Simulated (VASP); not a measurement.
A 63-atom supercell of BN (zinc blende) holds B vacancy in charge state +1. It is relaxed twice: without spin polarisation, and spin-polarised with the total moment held at 2 μB. The run without spin polarisation ends with partly filled defect levels, so it is no true singlet, and an open-shell singlet was not tried. Method: PBE GGA, VASP's PBE PAW potentials (set 64) (plane waves; VASP). Run with PREC = Normal, LREAL = Auto, ISYM = 0, NELECT = 252.0, EDIFF = 1E-5, 400 eV cut-off, 1×1×1 Γ-centred mesh, Gaussian smearing of 0.050 eV, potentials B N.

The cell is charged, with a uniform compensating background. The supercell is sampled at Γ alone, which is coarse: total energies, pressure and levels can be off, energies of defects by several tenths of an eV.

### Question
Which of the two runs ends lower in energy, and by how much?

### Answer
The run with 2 μB ends lower, by 0.39 eV (energies extrapolated to zero smearing). This is not a singlet–triplet splitting, since the other run is not a true singlet.

The cell is a supercell with a defect, built from BN (zinc blende).
